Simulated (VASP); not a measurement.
# Ho2O (P4/mmm) in VASP: further runs, part 2 of 2

VASP 6.6.1. The steps go on from the part before.

### 4 Relaxation of cell and atoms, PBE

Contents of INCAR:

```
PREC = Accurate
ENCUT = 600
EDIFF = 1E-7
ISMEAR = 0
SIGMA = 0.2
LREAL = False
LASPH = True
NELM = 200
ALGO = Normal
ISIF = 3
LWAVE = False
LCHARG = False
GGA = PE
IBRION = 2
NSW = 36
EDIFFG = -0.08
GGA_COMPAT = False
NELMIN = 4
LMAXMIX = 6
```

Contents of KPOINTS:

```
regular mesh
0
Gamma
  4 4 2
```

Contents of POSCAR:

```
Ho2O
1.0
    4.2622063500      0.0000000000      0.0000000000
    0.0000000000      4.2622063500      0.0000000000
    0.0000000000      0.0000000000      7.7532267600
Ho O
4 2
Direct
    0.5000000000      0.5000000000      0.0000000000
    0.0000000000      0.5000000000      0.5000000000
    0.5000000000      0.0000000000      0.5000000000
    0.5000000000      0.5000000000      0.5000000000
    0.5000000000      0.5000000000      0.7555821800
    0.5000000000      0.5000000000      0.2444178200
```

Potentials or basis: VASP PAW PBE potentials, release 64 (Ho_3, O), 4f in core.

Launch:

```
$ cat potpaw_PBE.64/Ho_3/POTCAR potpaw_PBE.64/O/POTCAR > POTCAR
$ mpirun -np 1 vasp_std > vasp.out
```

OUTCAR:

```text
PREC = Accurate
   ENCUT = 600
   EDIFF = 1E-7
   ISMEAR = 0
   LREAL = False
   LASPH = True
   NELM = 200
   ISIF = 3
   GGA = PE
   IBRION = 2
   NSW = 36
   EDIFFG = -0.08
   NELMIN = 4

 ion  position               nearest neighbor table
   1  0.500  0.500  0.000-   5 1.90   6 1.90
   2  0.000  0.500  0.500-   4 2.13   4 2.13   3 3.01   3 3.01   3 3.01   3 3.01
   3  0.500  0.000  0.500-   4 2.13   4 2.13   2 3.01   2 3.01   2 3.01   2 3.01
   4  0.500  0.500  0.500-   5 1.98   6 1.98   2 2.13   3 2.13   3 2.13   2 2.13
   5  0.500  0.500  0.756-   1 1.90   4 1.98
   6  0.500  0.500  0.244-   1 1.90   4 1.98

  LATTYP: Found a simple tetragonal cell.
 ALAT       =     4.2622063500
 C/A-ratio  =     1.8190641474

  Lattice vectors:

 A1 = (   4.2622063500,   0.0000000000,   0.0000000000)
 A2 = (   0.0000000000,   4.2622063500,   0.0000000000)
 A3 = (   0.0000000000,   0.0000000000,   7.7532267600)

Analysis of symmetry for initial positions (statically):
=====================================================================
 Subroutine PRICEL returns:
 Original cell was already a primitive cell.

 Routine SETGRP: Setting up the symmetry group for a
 simple tetragonal supercell.

 Subroutine GETGRP returns: Found 16 space group operations
 (whereof 16 operations were pure point group operations)
 out of a pool of 16 trial point group operations.

The static configuration has the point symmetry D_4h.

Analysis of symmetry for dynamics (positions and initial velocities):
=====================================================================
 Subroutine PRICEL returns:
 Original cell was already a primitive cell.

 Routine SETGRP: Setting up the symmetry group for a
 simple tetragonal supercell.

 Subroutine GETGRP returns: Found 16 space group operations
 (whereof 16 operations were pure point group operations)
 out of a pool of 16 trial point group operations.

The dynamic configuration has the point symmetry D_4h.

 Subroutine INISYM returns: Found 16 space group operations
 (whereof 16 operations are pure point group operations),
 and found     1 'primitive' translations

----------------------------------------------------------------------------------------

                                     Primitive cell

  volume of cell :     140.8482

  direct lattice vectors                    reciprocal lattice vectors
     4.262206350  0.000000000  0.000000000     0.234620269  0.000000000  0.000000000
     0.000000000  4.262206350  0.000000000     0.000000000  0.234620269  0.000000000
     0.000000000  0.000000000  7.753226760     0.000000000  0.000000000  0.128978557

  length of vectors
     4.262206350  4.262206350  7.753226760     0.234620269  0.234620269  0.128978557

  position of ions in fractional coordinates (direct lattice)
     0.500000000  0.500000000  0.000000000
     0.000000000  0.500000000  0.500000000
     0.500000000  0.000000000  0.500000000
     0.500000000  0.500000000  0.500000000
     0.500000000  0.500000000  0.755582180
     0.500000000  0.500000000  0.244417820

  ion indices of the primitive-cell ions
   primitive index   ion index
                 1           1
                 2           2
                 3           3
                 4           4
                 5           5
[... 36 lines left out ...]
  0.000000  0.000000  0.500000      1.000000
  0.250000  0.000000  0.500000      4.000000
  0.500000  0.000000  0.500000      2.000000
  0.250000  0.250000  0.500000      4.000000
  0.500000  0.250000  0.500000      4.000000
  0.500000  0.500000  0.500000      1.000000
   k-points           NKPTS =     12   k-points in BZ     NKDIM =     12   number of bands    NBANDS=     28
   number of dos      NEDOS =    301   number of ions     NIONS =      6
   total plane-waves  NPLWV =  82944
   dimension x,y,z NGX =    36 NGY =   36 NGZ =   64
   dimension x,y,z NGXF=    72 NGYF=   72 NGZF=  128
   ions per type =               4   2
   NGX,Y,Z   is equivalent  to a cutoff of  14.04, 14.04, 13.72 a.u.
   NGXF,Y,Z  is equivalent  to a cutoff of  28.08, 28.08, 27.45 a.u.
 SYSTEM =  unknown system
   PREC   = accura    normal or accurate (medium, high low for compatibility)
   ISTART =      0    job   : 0-new  1-cont  2-samecut
   ICHARG =      2    charge: 1-file 2-atom 10-const
   ISPIN  =      1    spin polarized calculation?
   LNONCOLLINEAR =      F non collinear calculations
   LSORBIT =      F    spin-orbit coupling
   LASPH  =      T    aspherical Exc in radial PAW
   ENCUT  =  600.0 eV  44.10 Ry    6.64 a.u.   8.51  8.51 15.49*2*pi/ulx,y,z
   NELM   =    200;   NELMIN=  4; NELMDL= -5     # of ELM steps
   EDIFF  = 0.1E-06   stopping-criterion for ELM
   LREAL  =      F    real-space projection
   EDIFFG = -.8E-01   stopping-criterion for IOM
   NSW    =     36    number of steps for IOM
   IBRION =      2    ionic relax: 0-MD 1-quasi-New 2-CG
   NFREE  =      1    steps in history (QN), initial steepest desc. (CG)
   ISIF   =      3    stress and relaxation
   ISYM   =      2    0-nonsym 1-usesym 2-fastsym
   POTIM  = 0.5000    time-step for ionic-motion
   TEBEG  =    0.0;   TEEND  =   0.0 temperature during run
   PSTRESS=    0.0 pullay stress
   NELECT =      48.0000    total number of electrons
   NUPDOWN=      -1.0000    fix difference up-down
   EMIN   =  10.00;   EMAX   =-10.00  energy-range for DOS
   EFERMI =   0.00;   METHOD = LEGACY
   ISMEAR =     0;   SIGMA  =   0.20  broadening in eV -4-tet -1-fermi 0-gaus
   EFERMI_NEDOS =   21; number of points for ismear=-14 and -15
   IALGO  =     38    algorithm
   IMIX   =      4    mixing-type and parameters
     AMIX     =   0.40;   BMIX     =  1.00
     AMIX_MAG =   1.60;   BMIX_MAG =  1.00
  volume/ion in A,a.u.               =      23.47       158.42
  Fermi-wavevector in a.u.,A,eV,Ry     =   1.143505  2.160911 17.791031  1.307604
  Thomas-Fermi vector in A             =   2.280200
   LORBIT       =      0    0 simple, 1 ext, 2 COOP (PROOUT), +10 PAW based schemes
   GGA     = PE    functional components
   LHFCALC =     F    Hartree Fock is set to
   AEXX    =    0.0000 exact exchange contribution
   IVDW    =     0    specifies the selected vdW correction
   LEPSILON=     F    determine dielectric tensor
   LRPA    =     F    only Hartree local field effects (RPA)
 conjugate gradient relaxation of ions
 non-spin polarized calculation
 Gauss-broadening in eV      SIGMA  =   0.20
  energy-cutoff  :      600.00
  volume of cell :      140.85
 maximum number of plane-waves:      4721
 NGX is ok and might be reduce to    36
   NGX = 17   NGY = 17   NGZ = 31

--------------------------------------- Ionic step        1  -------------------------------------------

 number of electron      48.0000010 magnetization

 Free energy of the ion-electron system (eV)
  ---------------------------------------------------
  ext. energy  EPLUGINS =         0.00000000
  ---------------------------------------------------
  free energy    TOTEN  =       -15.72843347 eV

  energy without entropy =      -15.60220957  energy(sigma->0) =      -15.66532152

------------------------ aborting loop because EDIFF is reached ----------------------------------------

  FORCE on cell =-STRESS in cart. coord.  units (eV):
  Direction    XX          YY          ZZ          XY          YZ          ZX
  --------------------------------------------------------------------------------------
  -------------------------------------------------------------------------------------
  Total       54.3669033     54.3669033     44.2491982      0.0000000      0.0000000     -0.0000000
  in kB      618.4345571    618.4345571    503.3436083      0.0000000      0.0000000     -0.0000000
  external PRESSURE =     580.0709075 kB  Pullay stress =       0.0000000 kB
[... 27 lines left out ...]
--------------------------------------- Ionic step        2  -------------------------------------------

 number of electron      48.0000025 magnetization

 E-fermi :  -1.1287     XC(G=0):  -5.5658

 val. band max:       -1.1453948586   @ k =   0.5000   0.5000   0.5000
 cond. band min:      -1.1062479442   @ k =   0.5000   0.2500   0.5000
 fundamental gap:      0.0391469143
 Fermi energy:        -1.1287282705

 k-point     1 :       0.0000    0.0000    0.0000
  band No.  band energies     occupation
      1     -27.5118      2.00000
      2     -27.5118      2.00000
      3     -27.2198      2.00000
      4     -27.2121      2.00000
      5     -26.9669      2.00000
      6     -26.8487      2.00000
[... 640 lines left out ...]
--------------------------------------- Ionic step        9  -------------------------------------------

 number of electron      48.0000026 magnetization

 Free energy of the ion-electron system (eV)
  ---------------------------------------------------
  ext. energy  EPLUGINS =         0.00000000
  ---------------------------------------------------
  free energy    TOTEN  =       -29.16272398 eV

  energy without entropy =      -29.07531055  energy(sigma->0) =      -29.11901727

 E-fermi :   0.1939     XC(G=0):  -6.7689

 val. band max:        0.1609816001   @ k =   0.5000   0.2500   0.5000
 cond. band min:       0.1998313155   @ k =   0.2500   0.2500   0.5000
 fundamental gap:      0.0388497154
 Fermi energy:         0.1938911030

 k-point     1 :       0.0000    0.0000    0.0000
  band No.  band energies     occupation
      1     -25.6431      2.00000
      2     -25.6207      2.00000
      3     -25.5319      2.00000
      4     -25.5319      2.00000
      5     -25.1256      2.00000
      6     -25.1256      2.00000
[... 394 lines left out ...]
  FREE ENERGIE OF THE ION-ELECTRON SYSTEM (eV)
  ---------------------------------------------------
  free  energy   TOTEN  =       -29.1627239779 eV

  energy  without entropy=      -29.0753105541  energy(sigma->0) =      -29.11901727

 reached required accuracy - stopping structural energy minimisation
```

Wall time 5.6 min (1 thread of Intel Xeon 6975P-C (Granite Rapids), shared host); peak memory 0.31 GiB.

What came out:

```yaml
Free_energy: -29.1627 eV
Relaxed_volume: 45.78 Å³/atom
Relaxed_cell: a = 5.736 Å, b = 5.736 Å, c = 8.348 Å, α = 90.00°, β = 90.00°, γ = 90.00°
Space_group_after_relaxing_to_0.1_Å: P4/mmm (No. 123)
Energy_gained_by_relaxing: 2239.0 meV/atom
Ionic_steps: 9
Pressure_after_relaxing: 0.0 GPa
Band_gap_on_the_k_mesh: zero (bands 24 and 25 overlap by 0.77 eV)
```

The path:
```csv
step,energy change (eV),largest force (eV/Å),pressure (GPa),volume (Å³)
1,0.0000,1.7122,58.01,140.85
2,-6.8769,0.0300,-8.52,394.40
3,-11.2641,0.3296,-0.20,247.75
4,-11.2709,0.2809,-0.85,253.93
5,-12.9510,0.9481,3.80,265.89
6,-13.3760,0.6926,1.36,263.65
7,-13.3749,0.7080,1.45,263.79
8,-13.4268,0.2252,-0.45,278.71
9,-13.4343,0.0009,0.02,274.69
```

Final structure:
```yaml
crystal:
  lattice:
    - [5.73628, 0.00000, 0.00000]
    - [0.00000, 5.73628, 0.00000]
    - [0.00000, 0.00000, 8.34803]
  atoms:
    - { symbol: Ho, position: [0.50000, 0.50000, 0.00000] }
    - { symbol: Ho, position: [0.00000, 0.50000, 0.50000] }
    - { symbol: Ho, position: [0.50000, 0.00000, 0.50000] }
    - { symbol: Ho, position: [0.50000, 0.50000, 0.50000] }
    - { symbol: O, position: [0.50000, 0.50000, 0.75170] }
    - { symbol: O, position: [0.50000, 0.50000, 0.24830] }
```

Caveat: the k points lie up to 0.38 Å⁻¹ apart in the final cell, too coarse for converged energies and pressures of a metal; the electronic state changed during the relaxation; the volume moved by over 15 % at a fixed basis, so the end points are rough; spin-orbit coupling is left out, which moves the levels of the heavy elements; the 4f electrons are frozen in the core, so they carry no moment and show no levels; the run has no spin polarisation.

### 5 Summary

| cell | k mesh | gap on the mesh (eV) | pressure (GPa) | relaxed volume (Å³/atom) |
| --- | --- | --- | --- | --- |
| relaxed from a = 2.960, b = 2.960, c = 7.196 Å, 3 atoms, atomic positions A | 7 × 7 × 3 | none | 0.0 | 30.81 |
| relaxed from a = 4.507, b = 4.507, c = 3.083 Å, 3 atoms, atomic positions B | 4 × 4 × 6 | none | -0.1 | 18.14 |
| relaxed from a = 4.262, b = 4.262, c = 7.753 Å, 6 atoms, atomic positions C | 4 × 4 × 2 | none | 0.0 | 45.78 |

Alike in all rows: task relaxation of cell and atoms; level PBE; potentials or basis VASP PAW PBE potentials, release 64 (Ho_3, O), 4f in core; no spin polarisation; cutoff (eV) 600; smearing gaussian 0.2 eV.

Caveats: some runs use coarse meshes; spin-orbit coupling is left out, which moves the levels of the heavy elements; the 4f electrons are frozen in the core, so they carry no moment and show no levels; the run has no spin polarisation; the electronic state changed during the relaxation (at least some runs); the volume moved by over 15 % at a fixed basis, so the end points are rough (at least some runs).

Total energies depend on the potentials used, so only differences within one code and one set of settings carry meaning.
